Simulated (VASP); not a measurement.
Level of theory: PBEsol GGA, VASP's PBE PAW potentials (set 64) (plane waves; VASP 6.6.1).

VASP input:

POSCAR:
```
Te
1
    4.3285988595    -0.0000000000    -0.0000000000
   -2.1642994297     3.7486762539     0.0000000000
    0.0000000000     0.0000000000     5.9669080411
Te
3
Direct
  0.2809591023   0.0000000000   0.1666670000
  0.0000000000   0.2809591023   0.8333330000
  0.7190408977   0.7190408977   0.5000000000
```

### KPOINTS
```
Automatic mesh
0
Gamma
13 13 9
0 0 0
```

### INCAR
```
ALGO  =  Normal
CSHIFT  =  0.1
EDIFF  =  1E-7
ENCUT  =  400
GGA  =  PS
ISMEAR  =  0
LASPH  =  T
LCHARG  =  F
LMAXMIX  =  4
LOPTICS  =  T
LREAL  =  F
LWAVE  =  F
NBANDS  =  39
NEDOS  =  1001
NELM  =  100
PREC  =  Accurate
SIGMA  =  0.01
SYSTEM  =  Te
```

POTCAR, in this order: Te (PBE.64 set). Program: vasp_std.

The run wrote:

OSZICAR:
```
       N       E                     dE             d eps       ncg     rms          rms(c)
DAV:   1     0.582231636800E+02    0.58223E+02   -0.47909E+03 12558   0.301E+02
DAV:   2    -0.731992340489E+01   -0.65543E+02   -0.61714E+02 15584   0.734E+01
DAV:   3    -0.105602420662E+02   -0.32403E+01   -0.32023E+01 15885   0.157E+01
DAV:   4    -0.106045784024E+02   -0.44336E-01   -0.44324E-01 15387   0.202E+00
DAV:   5    -0.106055987315E+02   -0.10203E-02   -0.10203E-02 15694   0.319E-01    0.133E+01
DAV:   6    -0.105868553588E+02    0.18743E-01   -0.54388E-03 15278   0.263E-01    0.834E+00
DAV:   7    -0.105806006638E+02    0.62547E-02   -0.16693E-02 15519   0.383E-01    0.241E-01
DAV:   8    -0.105801488209E+02    0.45184E-03   -0.25515E-03 14709   0.152E-01    0.100E-01
DAV:   9    -0.105801556724E+02   -0.68516E-05   -0.82255E-05 15644   0.259E-02    0.657E-02
DAV:  10    -0.105801561820E+02   -0.50959E-06   -0.48721E-06 15059   0.681E-03    0.111E-02
DAV:  11    -0.105801557725E+02    0.40950E-06   -0.64596E-07 15949   0.235E-03    0.263E-03
DAV:  12    -0.105801558346E+02   -0.62045E-07   -0.67284E-08 13137   0.752E-04
   1 F= -.10580156E+02 E0= -.10580156E+02  d E =-.141060E-16
 imaginary and real dielectric function
```

**OUTCAR**
```
------------------------ aborting loop because EDIFF is reached ----------------------------------------
  FORCE on cell =-STRESS in cart. coord.  units (eV):
  Direction    XX          YY          ZZ          XY          YZ          ZX
  --------------------------------------------------------------------------------------
  Total       -0.0383271     -0.0383271     -0.0513928     -0.0000000      0.0000000      0.0000000
  in kB       -0.6342230     -0.6342229     -0.8504287     -0.0000000      0.0000000      0.0000000
  external PRESSURE =      -0.7062915 kB  Pullay stress =       0.0000000 kB
  volume of cell :       96.82
      direct lattice vectors                 reciprocal lattice vectors
     4.328598859  0.000000000  0.000000000     0.231021638  0.133380416  0.000000000
    -2.164299430  3.748676254  0.000000000     0.000000000  0.266760833  0.000000000
     0.000000000  0.000000000  5.966908041     0.000000000  0.000000000  0.167590986
 POSITION                                       TOTAL-FORCE (eV/Angst)
 -----------------------------------------------------------------------------------
      1.21616      0.00000      0.99449         0.051841     -0.000000     -0.000000
     -0.60808      1.05322      4.97242        -0.025920      0.044896      0.000000
      1.55622      2.69545      2.98345        -0.025920     -0.044896     -0.000000
 -----------------------------------------------------------------------------------
    total drift:                               -0.000318      0.000704      0.000032
  FREE ENERGIE OF THE ION-ELECTRON SYSTEM (eV)
  ---------------------------------------------------
  free  energy   TOTEN  =       -10.5801558346 eV

  energy  without entropy=      -10.5801558346  energy(sigma->0) =      -10.58015583

 plasma frequency squared (from intraband transitions) (eV^2)
  --------------------------------------------------------------------------------------
       0.000       0.000      -0.000
       0.000       0.000       0.000
      -0.000       0.000       0.000

 plasma frequency squared (from interband transitions, int dw w eps(2)(w)) (eV^2)
  --------------------------------------------------------------------------------------
     260.500       0.000       0.000       0.000      -0.000      -0.000
       0.000      -0.000     260.500       0.000       0.000       0.000
      -0.000       0.000       0.000      -0.000     263.561       0.000
```
(Selected blocks of OUTCAR.)

The dielectric response may not be converged in the k-mesh; for small gaps it tends to come out too large.

The structure comes from a measured Te entry (P3_221) of the Crystallography Open Database, whose conditions weren't checked. It was relaxed first.
